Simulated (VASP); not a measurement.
Input of a VASP 6.6.1 run:

The input POSCAR:

```
SnSO
1.0
    3.4270427347      0.0000000000      0.0000000000
   -1.7135213673      2.9679060681      0.0000000000
    0.0000000000      0.0000000000     18.4428000000
Sn O S
1 1 1
Direct
    0.0000000000      0.0000000000      0.5162475394
    0.3333333333      0.6666666667      0.5662260832
    0.6666666667      0.3333333333      0.4337739168
```

INCAR.step1

```
SYSTEM = SnSO
ALGO = Normal
DIPOL = 0.5 0.5 0.505
EDIFF = 1E-4
ENCUT = 520
GGA = PE
IDIPOL = 3
ISMEAR = -1
LASPH = .True.
LCHARG = .False.
LDIPOL = .True.
LREAL = .False.
LWAVE = .True.
NBANDS = 20
NELM = 100
PREC = Accurate
SIGMA = 0.03
```

The input INCAR.step2:

```
SYSTEM = SnSO
ALGO = Normal
DIPOL = 0.5 0.5 0.505
EDIFF = 1E-7
ENCUT = 520
IDIPOL = 3
ISIF = 2
ISMEAR = -1
ISTART = 1
LASPH = .True.
LCHARG = .False.
LDIPOL = .True.
LMIXTAU = .True.
LREAL = .False.
LWAVE = .False.
METAGGA = R2SCAN
NBANDS = 20
NELM = 100
PREC = Accurate
SIGMA = 0.03
```

KPOINTS

```
k-points
0
Gamma
  15 15 1
  0 0 0
```

Potentials or basis: VASP PAW PBE potentials, release 64 (Sn_d, O, S).

Command:

```console
$ cat potpaw_PBE.64/Sn_d/POTCAR potpaw_PBE.64/O/POTCAR potpaw_PBE.64/S/POTCAR > POTCAR
$ cp INCAR.step1 INCAR
$ mpirun -np 1 vasp_std > vasp.out
$ cp INCAR.step2 INCAR
$ mpirun -np 1 vasp_std > vasp.out
```

(1) Estimate the band gap on the k mesh.

(2) Estimate the largest force.

Answers

(1) 1.25 eV, direct.

(2) 0.084 eV/Å.

Caveat: the PAW data sets were made with another functional, which shifts forces and pressure a little; spin-orbit coupling is left out, which moves the levels of the heavy elements.

The r2SCAN single point behind this (3 atoms in its input) needed 10 min of wall time on one MPI rank of Intel Xeon Platinum 8259CL (Skylake/Cascade Lake). The host was shared with other jobs.
